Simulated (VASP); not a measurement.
# RbGeN (I4_1md) in VASP: single point with PBE

Aim: the single point of RbGeN with PBE.

Everything below comes from runs of VASP 6.6.1. Logs are shortened: lines on timing, memory, paths and dates and some standing lists are left out, and cuts for length are marked.

## Step 1: The undisturbed crystal

Symmetry: I4_1md, No. 109, tetragonal system. The conventional cell has a = 5.070 Å, b = 5.070 Å, c = 12.763 Å, α = 90.00°, β = 90.00°, γ = 90.00°. Around Rb (site symmetry 2mm) lie 2 N at 3.06 Å. Around Ge (site symmetry 2mm) lie 1 N at 1.73 Å. N (site symmetry 2mm) has 1 Ge at 1.73 Å as nearest neighbours.

The cell was built by a generator and needn't be a form met in nature.

## Step 2: Single point, PBE, 26.79 Å³/atom (strain = -0.02)

INCAR reads:

```
SYSTEM = RbGeN
ALGO = Fast ; EDIFF = 1E-6
ENCUT = 520 ; GGA = PE
ISIF = 2 ; ISMEAR = -1
LASPH = .True. ; LCHARG = .False.
LREAL = .False. ; LWAVE = .False.
NBANDS = 37 ; NELM = 100
PREC = Accurate ; SIGMA = 0.05
```

KPOINTS reads:

```
k-points
0
Gamma
  6 6 6
  0 0 0
```

POSCAR reads:

```
RbGeN
1.0
   -2.4841530000      2.5348500000      6.3817200000
    2.4841530000     -2.5348500000      6.3817200000
    2.4841530000      2.5348500000     -6.3817200000
Rb Ge N
2 2 2
Direct
    0.5503900000      0.5503900000      0.0000000000
    0.3003900000      0.8003900000      0.5000000000
    0.0299400000      0.0299400000      0.0000000000
    0.7799400000      0.2799400000      0.5000000000
    0.1655800000      0.1655800000      0.0000000000
    0.9155800000      0.4155800000      0.5000000000
```

Potentials or basis: VASP PAW PBE potentials, release 64 (Rb_sv, Ge_d, N).

Run with:

```
> cat potpaw_PBE.64/Rb_sv/POTCAR potpaw_PBE.64/Ge_d/POTCAR potpaw_PBE.64/N/POTCAR > POTCAR
> mpirun -np 1 vasp_std > vasp.out
```

OUTCAR:

```text
SYSTEM = RbGeN
   EDIFF = 1E-6
   ENCUT = 520
   GGA = PE
   ISIF = 2
   ISMEAR = -1
   LASPH = .True.
   LREAL = .False.
   NELM = 100
   PREC = Accurate

 ion  position               nearest neighbor table
   1  0.550  0.550  0.000-   6 3.06   6 3.06   3 3.56   3 3.56   3 3.56   3 3.56   4 3.84   4 3.84
                             2 4.04   2 4.04   2 4.08   2 4.08   4 4.28   4 4.28
   2  0.300  0.800  0.500-   5 3.02   5 3.02   4 3.56   4 3.56   4 3.56   4 3.56   3 3.87   3 3.87
                             1 4.04   1 4.04   1 4.08   1 4.08   3 4.25   3 4.25
   3  0.030  0.030  0.000-   5 1.73   1 3.56   1 3.56   1 3.56   1 3.56   2 3.87   2 3.87   2 4.25
                             2 4.25
   4  0.780  0.280  0.500-   6 1.73   2 3.56   2 3.56   2 3.56   2 3.56   1 3.84   1 3.84   1 4.28
                             1 4.28
   5  0.166  0.166  0.000-   3 1.73   2 3.02   2 3.02
   6  0.916  0.416  0.500-   4 1.73   1 3.06   1 3.06

  LATTYP: Found a body centered orthorhombic cell.
 ALAT       =     4.9683060000
 B/A-ratio  =     1.0204081633
 C/A-ratio  =     2.5689722010

  Lattice vectors:

 A1 = (  -2.4841530000,   2.5348500000,   6.3817200000)
 A2 = (   2.4841530000,  -2.5348500000,   6.3817200000)
 A3 = (   2.4841530000,   2.5348500000,  -6.3817200000)

Analysis of symmetry for initial positions (statically):
=====================================================================
 Subroutine PRICEL returns:
 Original cell was already a primitive cell.

 Routine SETGRP: Setting up the symmetry group for a
 body centered orthorhombic supercell.

 Subroutine GETGRP returns: Found  4 space group operations
 (whereof  4 operations were pure point group operations)
 out of a pool of  8 trial point group operations.

The static configuration has the point symmetry C_2v.

Analysis of symmetry for dynamics (positions and initial velocities):
=====================================================================
 Subroutine PRICEL returns:
 Original cell was already a primitive cell.

 Routine SETGRP: Setting up the symmetry group for a
 body centered orthorhombic supercell.

 Subroutine GETGRP returns: Found  4 space group operations
 (whereof  4 operations were pure point group operations)
 out of a pool of  8 trial point group operations.

The dynamic configuration has the point symmetry C_2v.

 Subroutine INISYM returns: Found  4 space group operations
 (whereof  4 operations are pure point group operations),
 and found     1 'primitive' translations

----------------------------------------------------------------------------------------

                                     Primitive cell

  volume of cell :     160.7416

  direct lattice vectors                    reciprocal lattice vectors
    -2.484153000  2.534850000  6.381720000     0.000000000  0.197250330  0.078348784
     2.484153000 -2.534850000  6.381720000     0.201275847  0.000000000  0.078348784
     2.484153000  2.534850000 -6.381720000     0.201275847  0.197250330  0.000000000

  length of vectors
     7.302248339  7.302248339  7.302248339     0.212240959  0.215987265  0.281814939

  position of ions in fractional coordinates (direct lattice)
     0.550390000  0.550390000  0.000000000
     0.300390000  0.800390000  0.500000000
     0.029940000  0.029940000  0.000000000
     0.779940000  0.279940000  0.500000000
     0.165580000  0.165580000  0.000000000
     0.915580000  0.415580000  0.500000000

  ion indices of the primitive-cell ions
   primitive index   ion index
                 1           1
                 2           2
                 3           3
                 4           4
                 5           5
                 6           6

----------------------------------------------------------------------------------------

 KPOINTS: k-points

Automatic generation of k-mesh.
 Grid dimensions read from file:
 generate k-points for:    6    6    6

 Generating k-lattice:

  Cartesian coordinates                     Fractional coordinates (reciprocal lattice)
     0.000000000  0.032875055  0.013058131     0.166666667  0.000000000  0.000000000
     0.033545975  0.000000000  0.013058131     0.000000000  0.166666667  0.000000000
     0.033545975  0.032875055  0.000000000     0.000000000  0.000000000  0.166666667

  Length of vectors
     0.035373493  0.035997877  0.046969156

  Shift w.r.t. Gamma in fractional coordinates (k-lattice)
     0.000000000  0.000000000  0.000000000

 Subroutine IBZKPT returns following result:
 ===========================================

 Found     46 irreducible k-points:

 Following reciprocal coordinates:
            Coordinates               Weight
  0.000000  0.000000  0.000000      1.000000
  0.166667  0.000000  0.000000      4.000000
  0.333333 -0.000000  0.000000      4.000000
  0.500000  0.000000  0.000000      2.000000
  0.000000  0.166667 -0.000000      4.000000
  0.166667  0.166667  0.000000      8.000000
[... 16 lines left out ...]
 -0.166667  0.166667  0.166667      2.000000
  0.166667  0.333333  0.166667      4.000000
 [... further k-points ...]
   k-points           NKPTS =     46   k-points in BZ     NKDIM =     46   number of bands    NBANDS=     37
   number of dos      NEDOS =    301   number of ions     NIONS =      6
   total plane-waves  NPLWV = 157464
   dimension x,y,z NGX =    54 NGY =   54 NGZ =   54
   dimension x,y,z NGXF=   108 NGYF=  108 NGZF=  108
   ions per type =               2   2   2
   NGX,Y,Z   is equivalent  to a cutoff of  12.29, 12.29, 12.29 a.u.
   NGXF,Y,Z  is equivalent  to a cutoff of  24.59, 24.59, 24.59 a.u.
 SYSTEM =  RbGeN
   PREC   = accura    normal or accurate (medium, high low for compatibility)
   ISTART =      0    job   : 0-new  1-cont  2-samecut
   ICHARG =      2    charge: 1-file 2-atom 10-const
   ISPIN  =      1    spin polarized calculation?
   LNONCOLLINEAR =      F non collinear calculations
   LSORBIT =      F    spin-orbit coupling
   LASPH  =      T    aspherical Exc in radial PAW
   ENCUT  =  520.0 eV  38.22 Ry    6.18 a.u.  13.58 13.58 13.58*2*pi/ulx,y,z
   NELM   =    100;   NELMIN=  2; NELMDL= -5     # of ELM steps
   EDIFF  = 0.1E-05   stopping-criterion for ELM
   LREAL  =      F    real-space projection
   EDIFFG = 0.1E-04   stopping-criterion for IOM
   NSW    =      0    number of steps for IOM
   IBRION =     -1    ionic relax: 0-MD 1-quasi-New 2-CG
   NFREE  =      0    steps in history (QN), initial steepest desc. (CG)
   ISIF   =      2    stress and relaxation
   ISYM   =      2    0-nonsym 1-usesym 2-fastsym
   POTIM  = 0.5000    time-step for ionic-motion
   TEBEG  =    0.0;   TEEND  =   0.0 temperature during run
   PSTRESS=    0.0 pullay stress
   NELECT =      56.0000    total number of electrons
   NUPDOWN=      -1.0000    fix difference up-down
   EMIN   =  10.00;   EMAX   =-10.00  energy-range for DOS
   EFERMI =   0.00;   METHOD = LEGACY
   ISMEAR =    -1;   SIGMA  =   0.05  broadening in eV -4-tet -1-fermi 0-gaus
   EFERMI_NEDOS =   21; number of points for ismear=-14 and -15
   IALGO  =     68    algorithm
   IMIX   =      4    mixing-type and parameters
     AMIX     =   0.40;   BMIX     =  1.00
     AMIX_MAG =   1.60;   BMIX_MAG =  1.00
  volume/ion in A,a.u.               =      26.79       180.79
  Fermi-wavevector in a.u.,A,eV,Ry     =   1.151935  2.176842 18.054316  1.326955
  Thomas-Fermi vector in A             =   2.288590
   LORBIT       =      0    0 simple, 1 ext, 2 COOP (PROOUT), +10 PAW based schemes
   GGA     = PE    functional components
   LHFCALC =     F    Hartree Fock is set to
   AEXX    =    0.0000 exact exchange contribution
   IVDW    =     0    specifies the selected vdW correction
   LEPSILON=     F    determine dielectric tensor
   LRPA    =     F    only Hartree local field effects (RPA)
 non-spin polarized calculation
 RMM-DIIS sequential band-by-band and
  energy-cutoff  :      520.00
  volume of cell :      160.74
 maximum number of plane-waves:      4351
   NGX = 27   NGY = 27   NGZ = 27

 number of electron      56.0000011 magnetization

 Free energy of the ion-electron system (eV)
  ---------------------------------------------------
  ext. energy  EPLUGINS =         0.00000000
  ---------------------------------------------------
  free energy    TOTEN  =       -25.66643546 eV

  energy without entropy =      -25.66643528  energy(sigma->0) =      -25.66643537

 E-fermi :   1.8967     XC(G=0):  -8.3137

 val. band max:        1.1545946829   @ k =  -0.3333   0.3333  -0.0000
 cond. band min:       2.5850061256   @ k =   0.3333  -0.3333   0.3333
 fundamental gap:      1.4304114427
 Fermi energy:         1.8967403130

 k-point     1 :       0.0000    0.0000    0.0000
  band No.  band energies     occupation
      1     -25.5927      2.00000
      2     -25.5166      2.00000
      3     -22.2931      2.00000
      4     -22.2920      2.00000
      5     -22.2664      2.00000
      6     -22.2660      2.00000
[... 29 lines left out ...]
     36       6.0681      0.00000
     37       6.6912      0.00000

 k-point     2 :       0.1667    0.0000    0.0000
  band No.  band energies     occupation
      1     -25.5909      2.00000
      2     -25.5175      2.00000
      3     -22.2930      2.00000
      4     -22.2920      2.00000
      5     -22.2665      2.00000
      6     -22.2661      2.00000
[... 29 lines left out ...]
     36       6.2328      0.00000
     37       7.0668      0.00000

 k-point     3 :       0.3333   -0.0000    0.0000
  band No.  band energies     occupation
      1     -25.5872      2.00000
      2     -25.5194      2.00000
      3     -22.2928      2.00000
      4     -22.2921      2.00000
      5     -22.2666      2.00000
      6     -22.2661      2.00000
[... 29 lines left out ...]
     36       7.0177      0.00000
     37       7.2355      0.00000
[... 761 lines left out ...]
 k-point    23 :      -0.1667    0.1667    0.1667
  band No.  band energies     occupation
      1     -25.5877      2.00000
      2     -25.5181      2.00000
      3     -22.2930      2.00000
      4     -22.2921      2.00000
      5     -22.2666      2.00000
      6     -22.2657      2.00000
[... 29 lines left out ...]
     36       6.8682      0.00000
     37       7.2205      0.00000

 k-point    24 :       0.1667    0.3333    0.1667
  band No.  band energies     occupation
      1     -25.5821      2.00000
      2     -25.5204      2.00000
      3     -22.2927      2.00000
      4     -22.2918      2.00000
      5     -22.2662      2.00000
      6     -22.2655      2.00000
[... 29 lines left out ...]
     36       7.3031      0.00000
     37       7.5174      0.00000

 [... further k-points ...]

------------------------ aborting loop because EDIFF is reached ----------------------------------------

  FORCE on cell =-STRESS in cart. coord.  units (eV):
  Direction    XX          YY          ZZ          XY          YZ          ZX
  --------------------------------------------------------------------------------------
  -------------------------------------------------------------------------------------
  Total        0.4528895      0.2900061     -0.1172410      0.0000000      0.0000000      0.0000000
  in kB        4.5141341      2.8906088     -1.1685892      0.0000000      0.0000000      0.0000000
  external PRESSURE =       2.0787179 kB  Pullay stress =       0.0000000 kB

 VOLUME and BASIS-vectors are now :
 -----------------------------------------------------------------------------
  energy-cutoff  :      520.00
  volume of cell :      160.74
      direct lattice vectors                 reciprocal lattice vectors
    -2.484153000  2.534850000  6.381720000     0.000000000  0.197250330  0.078348784
     2.484153000 -2.534850000  6.381720000     0.201275847  0.000000000  0.078348784
     2.484153000  2.534850000 -6.381720000     0.201275847  0.197250330  0.000000000

 POSITION                                       TOTAL-FORCE (eV/Angst)
 -----------------------------------------------------------------------------------
      0.00000      0.00000      7.02487        -0.000000     -0.000000      0.035376
      2.48415     -0.00000      3.83401        -0.000000     -0.000000      0.019049
      0.00000      0.00000      0.38214        -0.000000     -0.000000      0.054474
      0.00000      2.53485      3.57300         0.000000     -0.000000      0.046668
      0.00000      0.00000      2.11337         0.000000      0.000000     -0.090256
      0.00000      2.53485      5.30423         0.000000     -0.000000     -0.065312
 -----------------------------------------------------------------------------------
    total drift:                                0.000008      0.000005     -0.001630

  FREE ENERGIE OF THE ION-ELECTRON SYSTEM (eV)
  ---------------------------------------------------
  free  energy   TOTEN  =       -25.6664354613 eV

  energy  without entropy=      -25.6664352812  energy(sigma->0) =      -25.66643537
```

Run time: 33 min. Hardware: 1 thread of Intel Xeon 6975P-C (Granite Rapids), shared host; peak memory 0.54 GiB.

Results:

```yaml
Free_energy: -25.6664 eV
Pressure: 0.2 GPa
Largest_force: 0.090 eV/Å
Band_gap_on_the_k_mesh: 1.43 eV, indirect (least direct gap 1.59 eV)
```

## Step 3: The reference run

An earlier run on the cell as given: functional PBE; potentials or basis VASP PAW PBE potentials, release 64 (Rb_sv, Ge_d, N); cutoff 520 eV; k mesh 8 × 8 × 8; occupations fermi-dirac, width 0.05 eV; no spin polarisation.

- Pressure: -0.1 GPa
- Largest force: 0.108 eV/Å
- Band gap on the k mesh: 1.49 eV, indirect (least direct gap 1.63 eV)
